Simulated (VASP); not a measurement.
Level of theory: PBEsol GGA, VASP's PBE PAW potentials (set 64) (plane waves; VASP).

VASP input:

### INCAR
```
SIGMA = 0.1
ALGO = Normal   # blocked Davidson
LCHARG = .FALSE.
LWAVE = .FALSE.
LASPH = .TRUE.   # aspherical one-centre terms
EDIFFG = -0.02   # ionic stop
EDIFF = 1E-6
ISIF = 3
NSW = 40
GGA = PS
ISMEAR = 1   # Methfessel-Paxton
PSTRESS = 200   # kbar
IBRION = 2
SYSTEM = K
ENCUT = 500
LREAL = .FALSE.   # projection in real space or not
PREC = Accurate
NELM = 100   # most electronic steps
```

KPOINTS:
```
Regular mesh
0
Gamma
 13 13 13
```

File POSCAR:
```
K
1
   -2.0507462259     2.0507462259     2.0507462259
    2.0507462259    -2.0507462259     2.0507462259
    2.0507462259     2.0507462259    -2.0507462259
K
1
Direct
  0.0000000000   0.0000000000   0.0000000000
```

POTCAR, in this order: K_sv (PBE.64 set). Program: vasp_std.

The resulting files:

File OSZICAR:
```
       N       E                     dE             d eps       ncg     rms          rms(c)
DAV:   1     0.481860374755E+02    0.48186E+02   -0.42576E+03  1352   0.944E+02
DAV:   2     0.573384906407E+00   -0.47613E+02   -0.47087E+02  1384   0.228E+02
DAV:   3    -0.476210187845E+00   -0.10496E+01   -0.10468E+01  2152   0.329E+01
DAV:   4    -0.495525019544E+00   -0.19315E-01   -0.19314E-01  1872   0.321E+00
DAV:   5    -0.495631776678E+00   -0.10676E-03   -0.10676E-03  2232   0.174E-01    0.512E+00
DAV:   6    -0.485491332836E+00    0.10140E-01   -0.24684E-02  1664   0.166E+00    0.343E+00
DAV:   7    -0.486358096000E+00   -0.86676E-03   -0.30949E-02  1592   0.175E+00    0.348E-01
DAV:   8    -0.485684666577E+00    0.67343E-03   -0.48558E-03  1712   0.899E-01    0.106E-01
DAV:   9    -0.485688815329E+00   -0.41488E-05   -0.51902E-05  2096   0.603E-02    0.958E-02
DAV:  10    -0.485684430814E+00    0.43845E-05   -0.19510E-05  1944   0.506E-02    0.522E-02
DAV:  11    -0.485680560463E+00    0.38704E-05   -0.12207E-05  1992   0.334E-02    0.913E-03
DAV:  12    -0.485680593635E+00   -0.33172E-07   -0.20817E-07  1112   0.508E-03
   1 F= 0.38207273E+01 E0= 0.38211479E+01  d E =0.382073E+01
       N       E                     dE             d eps       ncg     rms          rms(c)
DAV:   1    -0.803453354557E+01   -0.75489E+01   -0.21579E+02  1512   0.176E+02    0.318E+01
DAV:   2    -0.328757690714E+00    0.77058E+01   -0.16952E+01  1360   0.460E+01    0.116E+01
DAV:   3     0.603761408611E+00    0.93252E+00   -0.42179E+00  2112   0.187E+01    0.615E+00
DAV:   4     0.558135481519E+00   -0.45626E-01   -0.49925E-01  1936   0.511E+00    0.239E+00
DAV:   5     0.484650694767E+00   -0.73485E-01   -0.12446E-01  1952   0.118E+00    0.730E-01
DAV:   6     0.472757266822E+00   -0.11893E-01   -0.61187E-03  1704   0.836E-01    0.448E-01
DAV:   7     0.474480943296E+00    0.17237E-02   -0.82660E-03  1896   0.676E-01    0.810E-02
DAV:   8     0.474494283336E+00    0.13340E-04   -0.75006E-05  1640   0.990E-02    0.555E-02
DAV:   9     0.474480103000E+00   -0.14180E-04   -0.17557E-05  2008   0.272E-02    0.601E-03
DAV:  10     0.474480751178E+00    0.64818E-06   -0.21826E-07   880   0.593E-03
   2 F= 0.35714042E+01 E0= 0.35715734E+01  d E =-.249323E+00
       N       E                     dE             d eps       ncg     rms          rms(c)
DAV:   1    -0.321575953839E-01   -0.50664E+00   -0.73452E+00  1576   0.327E+01    0.578E+00
DAV:   2     0.212987156098E+00    0.24514E+00   -0.63393E-01  1632   0.964E+00    0.140E+00
DAV:   3     0.262736351361E+00    0.49749E-01   -0.21686E-01  2016   0.420E+00    0.137E+00
DAV:   4     0.256548516214E+00   -0.61878E-02   -0.82021E-03  2136   0.492E-01    0.547E-01
DAV:   5     0.253301242647E+00   -0.32473E-02   -0.11344E-02  1888   0.611E-01    0.142E-01
DAV:   6     0.253403550934E+00    0.10231E-03   -0.15220E-04  1920   0.110E-01    0.200E-02
DAV:   7     0.253404277011E+00    0.72608E-06   -0.15724E-05  2168   0.249E-02    0.400E-03
DAV:   8     0.253402292557E+00   -0.19845E-05   -0.58919E-07   936   0.651E-03    0.129E-03
DAV:   9     0.253402395569E+00    0.10301E-06   -0.16238E-07   696   0.339E-03
   3 F= 0.35541185E+01 E0= 0.35543250E+01  d E =-.266609E+00
       N       E                     dE             d eps       ncg     rms          rms(c)
DAV:   1     0.189371301182E+00   -0.64031E-01   -0.38536E-01  1576   0.753E+00    0.108E+00
DAV:   2     0.202128930847E+00    0.12758E-01   -0.32601E-02  1616   0.220E+00    0.307E-01
DAV:   3     0.204579318440E+00    0.24504E-02   -0.12188E-02  2000   0.100E+00    0.289E-01
DAV:   4     0.204252391100E+00   -0.32693E-03   -0.36542E-04  2232   0.154E-01    0.901E-02
DAV:   5     0.204124114088E+00   -0.12828E-03   -0.50235E-04  1864   0.141E-01    0.245E-02
DAV:   6     0.204129875686E+00    0.57616E-05   -0.69365E-06  1592   0.281E-02    0.268E-03
DAV:   7     0.204129634552E+00   -0.24113E-06   -0.55969E-07   760   0.602E-03
   4 F= 0.35530757E+01 E0= 0.35532183E+01  d E =-.267652E+00
       N       E                     dE             d eps       ncg     rms          rms(c)
DAV:   1     0.184559909998E+00   -0.19570E-01   -0.50530E-02  1584   0.272E+00    0.374E-01
DAV:   2     0.186236521793E+00    0.16766E-02   -0.42518E-03  1616   0.793E-01    0.111E-01
DAV:   3     0.186555918956E+00    0.31940E-03   -0.16201E-03  2000   0.366E-01    0.103E-01
DAV:   4     0.186516820929E+00   -0.39098E-04   -0.48479E-05  2224   0.601E-02    0.294E-02
DAV:   5     0.186504204548E+00   -0.12616E-04   -0.59790E-05  1848   0.502E-02    0.875E-03
DAV:   6     0.186505515573E+00    0.13110E-05   -0.82151E-07   920   0.103E-02    0.124E-03
DAV:   7     0.186505431435E+00   -0.84139E-07   -0.90663E-08   688   0.294E-03
   5 F= 0.35530507E+01 E0= 0.35531689E+01  d E =-.267677E+00
```

**OUTCAR**
```
------------------------ aborting loop because EDIFF is reached ----------------------------------------
  FORCE on cell =-STRESS in cart. coord.  units (eV):
  Direction    XX          YY          ZZ          XY          YZ          ZX
  --------------------------------------------------------------------------------------
  Total        3.3527752      3.3527752      3.3527752      0.0000000      0.0000000      0.0000000
  in kB      199.1819498    199.1819498    199.1819498      0.0000000      0.0000000      0.0000000
  external PRESSURE =      -0.8180502 kB  Pullay stress =     200.0000000 kB
  volume of cell :       26.97
      direct lattice vectors                 reciprocal lattice vectors
    -1.889158296  1.889158296  1.889158296     0.000000000  0.264668133  0.264668133
     1.889158296 -1.889158296  1.889158296     0.264668133  0.000000000  0.264668133
     1.889158296  1.889158296 -1.889158296     0.264668133  0.264668133  0.000000000
 POSITION                                       TOTAL-FORCE (eV/Angst)
 -----------------------------------------------------------------------------------
      0.00000      0.00000      0.00000         0.000000     -0.000000     -0.000000
 -----------------------------------------------------------------------------------
    total drift:                                0.000000      0.000000      0.000000
  FREE ENERGIE OF THE ION-ELECTRON SYSTEM (eV)
  ---------------------------------------------------
  free  energy   TOTEN  =         0.1865054314 eV

  energy  without entropy=        0.1868601782  energy(sigma->0) =        0.18662368
  enthalpy is  TOTEN    =         3.5530506655 eV   P V=        3.3665452340

 reached required accuracy - stopping structural energy minimisation
```
(Selected blocks of OUTCAR.)

### CONTCAR
```
K
   1.00000000000000
    -1.8891582963907094    1.8891582963907094    1.8891582963907094
     1.8891582963907094   -1.8891582963907094    1.8891582963907094
     1.8891582963907094    1.8891582963907094   -1.8891582963907094
  K
     1
Direct
     0.0000000000000000    0.0000000000000000    0.0000000000000000
```

Energy and stress use the plane-wave basis of the starting cell.

The compound is K in the bcc structure. This run relaxes it under an external pressure of 20 GPa. Symmetry was kept, so distortions that lower it aren't found.
